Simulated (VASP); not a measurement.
# CsLiBr2 (alpha-NaFeO2 type (invented)) (R-3m) in VASP: single point with PBEsol

Aim: the single point of CsLiBr2 (alpha-NaFeO2 type (invented)) with PBEsol.

Program: VASP 6.6.1. These are calculated values, not measurements. Logs are shortened: lines on timing, memory, paths and dates and some standing lists are left out, and cuts for length are marked.

### Step 1. The cell of the first run

The structure is trigonal, space group R-3m (No. 166). Conventional cell: a = 4.305 Å, b = 4.305 Å, c = 23.147 Å, α = 90.00°, β = 90.00°, γ = 120.00°. Within 3.8 Å of Li (site symmetry -3m) lie 6 Br at 2.86 Å. Within 4.6 Å of Cs (site symmetry -3m) lie 6 Br at 3.48 Å and 6 Cs at 4.30 Å and 6 Li at 4.59 Å. Br (site symmetry 3m) has 3 Li at 2.86 Å and 3 Cs at 3.48 Å and 3 Br at 3.78 Å within 3.8 Å.

### Step 2. Single point, PBEsol

Input file INCAR:

```
PREC = Accurate
ENCUT = 520
EDIFF = 1E-6
ISMEAR = -1
SIGMA = 0.05
LREAL = False
LASPH = True
NELM = 100
ALGO = Normal
ISIF = 2
LWAVE = False
LCHARG = True
GGA = PS
LELF = True
LVHAR = True
NBANDS = 21
```

Input file KPOINTS:

```
Automatic mesh
0
Gamma
  9 9 9
```

Input file POSCAR:

```
CsLiBr2
1.0
    2.1523379804      1.2426527369      7.7157716421
   -2.1523379804      1.2426527369      7.7157716421
    0.0000000000     -2.4853060002      7.7157715573
Li Cs Br
1 1 2
Direct
    1.0000000000      0.0000000000      0.0000000000
    0.5000000000      0.5000000000      0.5000000000
    0.2718455759      0.2718455759      0.2718455759
    0.7281544241      0.7281544241      0.7281544241
```

Potentials or basis: VASP PAW PBE potentials, release 64 (Li_sv, Cs_sv, Br).

Command:

```
cat potpaw_PBE.64/Li_sv/POTCAR potpaw_PBE.64/Cs_sv/POTCAR potpaw_PBE.64/Br/POTCAR > POTCAR
mpirun -np 1 vasp_std > vasp.out
```

OUTCAR:

```text
PREC = Accurate
   ENCUT = 520
   EDIFF = 1E-6
   ISMEAR = -1
   LREAL = False
   LASPH = True
   NELM = 100
   ISIF = 2
   GGA = PS

 ion  position               nearest neighbor table
   1  0.000  0.000  0.000-
   2  0.500  0.500  0.500-
   3  0.272  0.272  0.272-
   4  0.728  0.728  0.728-

  LATTYP: Found a trigonal (rhomboedric) cell.
 ALAT       =     8.1061628801
 COS(alpha) =     0.8589996202

  Lattice vectors:

 A1 = (   2.1523379804,   1.2426527369,   7.7157716421)
 A2 = (  -2.1523379804,   1.2426527369,   7.7157716421)
 A3 = (   0.0000000000,  -2.4853060002,   7.7157715573)

Analysis of symmetry for initial positions (statically):
=====================================================================
 Subroutine PRICEL returns:
 Original cell was already a primitive cell.

 Routine SETGRP: Setting up the symmetry group for a
 trigonal (rhombohedral) supercell.

 Subroutine GETGRP returns: Found 12 space group operations
 (whereof 12 operations were pure point group operations)
 out of a pool of 12 trial point group operations.

The static configuration has the point symmetry D_3d.

Analysis of symmetry for dynamics (positions and initial velocities):
=====================================================================
 Subroutine PRICEL returns:
 Original cell was already a primitive cell.

 Routine SETGRP: Setting up the symmetry group for a
 trigonal (rhombohedral) supercell.

 Subroutine GETGRP returns: Found 12 space group operations
 (whereof 12 operations were pure point group operations)
 out of a pool of 12 trial point group operations.

The dynamic configuration has the point symmetry D_3d.

 Subroutine INISYM returns: Found 12 space group operations
 (whereof 12 operations are pure point group operations),
 and found     1 'primitive' translations

----------------------------------------------------------------------------------------

                                     Primitive cell

  volume of cell :     123.8200

  direct lattice vectors                    reciprocal lattice vectors
     2.152337980  1.242652737  7.715771642     0.232305523  0.134121655  0.043201558
[... 84 lines left out ...]
   ISPIN  =      1    spin polarized calculation?
   LNONCOLLINEAR =      F non collinear calculations
   LSORBIT =      F    spin-orbit coupling
   LASPH  =      T    aspherical Exc in radial PAW
   ENCUT  =  520.0 eV  38.22 Ry    6.18 a.u.  15.07 15.07 15.07*2*pi/ulx,y,z
   NELM   =    100;   NELMIN=  2; NELMDL= -5     # of ELM steps
   EDIFF  = 0.1E-05   stopping-criterion for ELM
   LREAL  =      F    real-space projection
   EDIFFG = 0.1E-04   stopping-criterion for IOM
   NSW    =      0    number of steps for IOM
   IBRION =     -1    ionic relax: 0-MD 1-quasi-New 2-CG
   NFREE  =      0    steps in history (QN), initial steepest desc. (CG)
   ISIF   =      2    stress and relaxation
   ISYM   =      2    0-nonsym 1-usesym 2-fastsym
   POTIM  = 0.5000    time-step for ionic-motion
   TEBEG  =    0.0;   TEEND  =   0.0 temperature during run
   PSTRESS=    0.0 pullay stress
   NELECT =      26.0000    total number of electrons
   NUPDOWN=      -1.0000    fix difference up-down
   EMIN   =  10.00;   EMAX   =-10.00  energy-range for DOS
   EFERMI =   0.00;   METHOD = LEGACY
   ISMEAR =    -1;   SIGMA  =   0.05  broadening in eV -4-tet -1-fermi 0-gaus
   EFERMI_NEDOS =   21; number of points for ismear=-14 and -15
   IALGO  =     38    algorithm
   IMIX   =      4    mixing-type and parameters
     AMIX     =   0.40;   BMIX     =  1.00
     AMIX_MAG =   1.60;   BMIX_MAG =  1.00
  volume/ion in A,a.u.               =      30.96       208.89
  Fermi-wavevector in a.u.,A,eV,Ry     =   0.973051  1.838800 12.882382  0.946828
  Thomas-Fermi vector in A             =   2.103399
   LORBIT       =      0    0 simple, 1 ext, 2 COOP (PROOUT), +10 PAW based schemes
   GGA     = PS    functional components
   LHFCALC =     F    Hartree Fock is set to
   AEXX    =    0.0000 exact exchange contribution
   IVDW    =     0    specifies the selected vdW correction
   LEPSILON=     F    determine dielectric tensor
   LRPA    =     F    only Hartree local field effects (RPA)
 non-spin polarized calculation
  energy-cutoff  :      520.00
  volume of cell :      123.82
 maximum number of plane-waves:      3348
   NGX = 31   NGY = 31   NGZ = 31

 number of electron      26.0000002 magnetization

 Free energy of the ion-electron system (eV)
  ---------------------------------------------------
  ext. energy  EPLUGINS =         0.00000000
  ---------------------------------------------------
  free energy    TOTEN  =       -12.91122196 eV

  energy without entropy =      -12.91122196  energy(sigma->0) =      -12.91122196

 E-fermi :   0.8333     XC(G=0):  -8.2173

 val. band max:       -0.1716490446   @ k =   0.0000   0.0000   0.0000
 cond. band min:       3.6912462908   @ k =   0.0000   0.0000   0.0000
 fundamental gap:      3.8628953354
 Fermi energy:         0.8332658256

 k-point     1 :       0.0000    0.0000    0.0000
  band No.  band energies     occupation
      1     -44.0353      2.00000
      2     -20.1655      2.00000
      3     -13.0826      2.00000
      4     -12.8597      2.00000
      5      -6.8459      2.00000
      6      -6.6472      2.00000
[... 565 lines left out ...]
     20       8.9184      0.00000
     21       9.1802      0.00000

 [... further k-points ...]

------------------------ aborting loop because EDIFF is reached ----------------------------------------

  FORCE on cell =-STRESS in cart. coord.  units (eV):
  Direction    XX          YY          ZZ          XY          YZ          ZX
  --------------------------------------------------------------------------------------
  -------------------------------------------------------------------------------------
  Total        0.0348944      0.0348944      0.0454985      0.0000000     -0.0000000      0.0000000
  in kB        0.4515185      0.4515185      0.5887307      0.0000000     -0.0000000      0.0000000
  external PRESSURE =       0.4972559 kB  Pullay stress =       0.0000000 kB

 VOLUME and BASIS-vectors are now :
 -----------------------------------------------------------------------------
  energy-cutoff  :      520.00
  volume of cell :      123.82
      direct lattice vectors                 reciprocal lattice vectors
     2.152337980  1.242652737  7.715771642     0.232305523  0.134121655  0.043201558
    -2.152337980  1.242652737  7.715771642    -0.232305523  0.134121655  0.043201558
     0.000000000 -2.485306000  7.715771557     0.000000000 -0.268243313  0.043201549

 POSITION                                       TOTAL-FORCE (eV/Angst)
 -----------------------------------------------------------------------------------
      0.00000      0.00000      0.00000         0.000000      0.000000      0.000000
      0.00000     -0.00000     11.57366         0.000000     -0.000000      0.000000
      0.00000     -0.00000      6.29250         0.000000     -0.000000      0.009880
      0.00000     -0.00000     16.85482         0.000000      0.000000     -0.009880
 -----------------------------------------------------------------------------------
    total drift:                               -0.000000     -0.000000      0.000000

  FREE ENERGIE OF THE ION-ELECTRON SYSTEM (eV)
  ---------------------------------------------------
  free  energy   TOTEN  =       -12.9112219569 eV

  energy  without entropy=      -12.9112219568  energy(sigma->0) =      -12.91122196
```

OSZICAR:

```text
N       E                     dE             d eps       ncg     rms          rms(c)
DAV:   1     0.163701799937E+03    0.16370E+03   -0.10024E+04  3570   0.107E+03
DAV:   2     0.118580763124E+01   -0.16252E+03   -0.15703E+03  4828   0.195E+02
DAV:   3    -0.125900718703E+02   -0.13776E+02   -0.13731E+02  4406   0.624E+01
DAV:   4    -0.132119047847E+02   -0.62183E+00   -0.62060E+00  6668   0.112E+01
DAV:   5    -0.132152391285E+02   -0.33343E-02   -0.33343E-02  4430   0.903E-01    0.275E+00
DAV:   6    -0.129500280538E+02    0.26521E+00   -0.40571E-01  4784   0.249E+00    0.157E+00
DAV:   7    -0.129058539901E+02    0.44174E-01   -0.25105E-01  5008   0.198E+00    0.738E-01
DAV:   8    -0.129106650267E+02   -0.48110E-02   -0.28946E-02  4549   0.875E-01    0.159E-01
DAV:   9    -0.129107290741E+02   -0.64047E-04   -0.23032E-03  5097   0.207E-01    0.913E-02
DAV:  10    -0.129112095431E+02   -0.48047E-03   -0.70598E-04  4260   0.141E-01    0.177E-02
DAV:  11    -0.129112157181E+02   -0.61750E-05   -0.19692E-05  5260   0.222E-02    0.855E-03
DAV:  12    -0.129112213063E+02   -0.55882E-05   -0.91010E-06  4320   0.153E-02    0.306E-03
DAV:  13    -0.129112219569E+02   -0.65055E-06   -0.18627E-06  4311   0.649E-03
   1 F= -.12911222E+02 E0= -.12911222E+02  d E =-.105479E-09
```

stdout:

```text
POSCAR found type information on POSCAR LiCsBr
 POSCAR found :  3 types and       4 ions
 scaLAPACK will be used
 -----------------------------------------------------------------------------
|                                                                             |
|                                                                             |
|     You enforced a specific xc type in the INCAR file but a different       |
|     I HOPE YOU KNOW WHAT YOU ARE DOING!                                     |
|                                                                             |
 -----------------------------------------------------------------------------

 LDA part: xc-table for (Slater+PW92), standard interpolation
 POSCAR, INCAR and KPOINTS ok, starting setup
 FFT: planning ... GRIDC
 FFT: planning ... GRID_SOFT
 FFT: planning ... GRID
 WAVECAR not read
 entering main loop
```

Run time: 8.4 min. Hardware: 1 thread of AMD EPYC 7R13 (Zen 3), shared host; peak memory 0.6 GiB.

Results:

- Free energy: -12.9112 eV
- Largest force: 0.010 eV/Å
- Band gap on the k mesh: 3.86 eV

Forces in eV/Å, atoms in the order of the input:
```
Li   0.000  0.000  0.000
Cs   0.000  0.000  0.000
Br   0.000  0.000  0.010
Br   0.000  0.000 -0.010
```

Caveat: the cutoff is under 1.25 times the usual one of these potentials, so pressure, stress and relaxed cells hold a basis-set (Pulay) error; the PAW data sets were made with another functional, which shifts forces and pressure a little; spin-orbit coupling is left out, which moves the levels of the heavy elements; an odd mesh through Γ misses points on the zone boundary, where band edges can lie.
